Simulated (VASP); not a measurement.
Level of theory: r2SCAN meta-GGA, VASP's PBE PAW potentials (set 64) (plane waves; VASP 6.6.1).

VASP ran on this input.

File POSCAR:
```
GaFe3
1
    3.6357723750     0.0000000000     0.0000000000
    0.0000000000     3.5812357894     0.0000000000
    0.0000000000     0.0000000000     3.5812357894
Ga Fe
1 3
Direct
  0.0000000000   0.0000000000   0.0000000000
  0.0000000000   0.5000000000   0.5000000000
  0.5000000000   0.0000000000   0.5000000000
  0.5000000000   0.5000000000   0.0000000000
```

**KPOINTS**
```
Automatic mesh
0
Gamma
8 8 8
0 0 0
```

INCAR:
```
ALGO = Normal
EDIFF = 1E-7
ENCUT = 480
ISIF = 2
ISMEAR = 1
ISPIN = 2
LASPH = .True.
LCHARG = .False.
LMAXMIX = 4
LMIXTAU = .True.
LORBIT = 10
LREAL = .False.
LWAVE = .False.
METAGGA = R2SCAN
NELM = 100
PREC = Accurate
SIGMA = 0.1
SYSTEM = GaFe3
```

POTCAR, in this order: Ga_d Fe (PBE.64 set). Program: vasp_std. The INCAR's line for the spin-polarised start is left out here.

The resulting files:

OSZICAR:
```
       N       E                     dE             d eps       ncg     rms          rms(c)
DAV:   1     0.234095130041E+03    0.23410E+03   -0.16625E+04  8360   0.224E+03
DAV:   2    -0.350514460952E+02   -0.26915E+03   -0.25745E+03  7802   0.447E+02
DAV:   3    -0.608782691794E+02   -0.25827E+02   -0.24350E+02  8120   0.147E+02
DAV:   4    -0.615730415886E+02   -0.69477E+00   -0.68687E+00  9076   0.265E+01
DAV:   5    -0.615889161773E+02   -0.15875E-01   -0.15864E-01  9256   0.385E+00    0.218E+01
DAV:   6    -0.566711743722E+02    0.49177E+01   -0.57397E+01  9030   0.101E+02    0.179E+01
DAV:   7    -0.549305148895E+02    0.17407E+01   -0.83527E+00  8696   0.438E+01    0.792E+00
DAV:   8    -0.550424491639E+02   -0.11193E+00   -0.68702E-01  9284   0.688E+00    0.333E+00
DAV:   9    -0.550198333965E+02    0.22616E-01   -0.12064E-01  8850   0.396E+00    0.126E+00
DAV:  10    -0.550257609776E+02   -0.59276E-02   -0.32612E-02 10862   0.376E+00    0.103E+00
DAV:  11    -0.550242855480E+02    0.14754E-02   -0.22553E-02 10894   0.274E+00    0.170E-01
DAV:  12    -0.550248863840E+02   -0.60084E-03   -0.23288E-03  8636   0.616E-01    0.969E-02
DAV:  13    -0.550248654131E+02    0.20971E-04   -0.33284E-04  8636   0.250E-01    0.482E-02
DAV:  14    -0.550249066174E+02   -0.41204E-04   -0.79649E-05  8318   0.853E-02    0.247E-02
DAV:  15    -0.550249072299E+02   -0.61248E-06   -0.53898E-06  9106   0.269E-02    0.159E-02
DAV:  16    -0.550249033182E+02    0.39117E-05   -0.11508E-06  8726   0.146E-02    0.581E-03
DAV:  17    -0.550249007914E+02    0.25267E-05   -0.61983E-07  9370   0.886E-03    0.158E-03
DAV:  18    -0.550249013072E+02   -0.51572E-06   -0.81259E-08  4282   0.347E-03    0.733E-04
DAV:  19    -0.550249011679E+02    0.13924E-06   -0.12631E-08  4170   0.150E-03    0.277E-04
DAV:  20    -0.550249011115E+02    0.56459E-07   -0.51216E-09  4130   0.892E-04
   1 F= -.55024901E+02 E0= -.55025194E+02  d E =0.879495E-03  mag=     7.1781
```

OUTCAR:
```
------------------------ aborting loop because EDIFF is reached ----------------------------------------
  FORCE on cell =-STRESS in cart. coord.  units (eV):
  Direction    XX          YY          ZZ          XY          YZ          ZX
  --------------------------------------------------------------------------------------
  Total        1.7203405      1.9640484      1.9640484      0.0000000      0.0000000     -0.0000000
  in kB       59.1102054     67.4839117     67.4839117      0.0000000      0.0000000     -0.0000000
  external PRESSURE =      64.6926763 kB  Pullay stress =       0.0000000 kB
  volume of cell :       46.63
      direct lattice vectors                 reciprocal lattice vectors
     3.635772375  0.000000000  0.000000000     0.275044721  0.000000000  0.000000000
     0.000000000  3.581235789  0.000000000     0.000000000  0.279233220  0.000000000
     0.000000000  0.000000000  3.581235789     0.000000000  0.000000000  0.279233220
 POSITION                                       TOTAL-FORCE (eV/Angst)
 -----------------------------------------------------------------------------------
      0.00000      0.00000      0.00000         0.000000      0.000000      0.000000
      0.00000      1.79062      1.79062         0.000000      0.000000      0.000000
      1.81789      0.00000      1.79062         0.000000      0.000000      0.000000
      1.81789      1.79062      0.00000         0.000000      0.000000      0.000000
 -----------------------------------------------------------------------------------
    total drift:                                0.000000      0.000000      0.000000
  FREE ENERGIE OF THE ION-ELECTRON SYSTEM (eV)
  ---------------------------------------------------
  free  energy   TOTEN  =       -55.0249011115 eV

  energy  without entropy=      -55.0257806064  energy(sigma->0) =      -55.02519428

 total charge

# of ion       s       p       d       tot
------------------------------------------
    1        0.880   0.988  10.036  11.905
    2        0.463   0.567   6.245   7.275
    3        0.465   0.566   6.243   7.273
    4        0.465   0.566   6.243   7.273
--------------------------------------------------
tot          2.273   2.687  28.767  33.727

 magnetization (x)

# of ion       s       p       d       tot
------------------------------------------
    1       -0.018  -0.209   0.007  -0.220
    2        0.003  -0.047   2.549   2.506
    3        0.003  -0.046   2.563   2.520
    4        0.003  -0.046   2.563   2.520
--------------------------------------------------
tot         -0.009  -0.347   7.682   7.326
```
(Selected blocks of OUTCAR.)

OUTCAR:
```
 val. band max:        6.9988486622   @ k =   0.0000   0.1250   0.1250

 cond. band min:       7.0188488721   @ k =   0.2500   0.5000   0.5000


 Fermi energy:         6.9993391938

 spin component 1

 k-point     1 :       0.0000    0.0000    0.0000
  band No.  band energies     occupation
      1      -8.2072      1.00000
      2      -8.2016      1.00000
      3      -8.1600      1.00000
      4      -8.1514      1.00000
      5      -8.1514      1.00000
      6      -4.1199      1.00000
      7       0.9603      1.00000
      8       2.2996      1.00000
      9       2.3313      1.00000
     10       2.5585      1.00000
     11       2.5585      1.00000
     12       2.5721      1.00000
     13       4.3804      1.00000
     14       4.4105      1.00000
     15       4.4105      1.00000
     16       5.0259      1.00000
     17       5.0877      1.00000
     18       5.7124      1.00000
     19       6.3235      1.00000
     20       6.3235      1.00000
     21       6.4005      1.00000
     22       7.2132     -0.00499
     23       7.5343     -0.00000
     24       7.5343     -0.00000
     25      12.7957      0.00000
     26      14.5766      0.00000

 k-point     2 :       0.1250    0.0000    0.0000
  band No.  band energies     occupation
      1      -8.2031      1.00000
      2      -8.1887      1.00000
      3      -8.1589      1.00000
      4      -8.1488      1.00000
      5      -8.1488      1.00000
      6      -3.9305      1.00000
      7       1.0475      1.00000
      8       2.1832      1.00000
      9       2.4428      1.00000
     10       2.5803      1.00000
     11       2.5803      1.00000
     12       2.6112      1.00000
     13       4.3047      1.00000
     14       4.3047      1.00000
     15       4.3310      1.00000
     16       4.9138      1.00000
     17       5.0836      1.00000
     18       5.6318      1.00000
     19       5.9435      1.00000
     20       5.9435      1.00000
...
```

The run has a spin-polarised start.

The structure comes from a computed database's GaFe3 entry (Pm-3m); how it stands against other phases isn't given here. This cell was strained or had an atom moved on purpose.
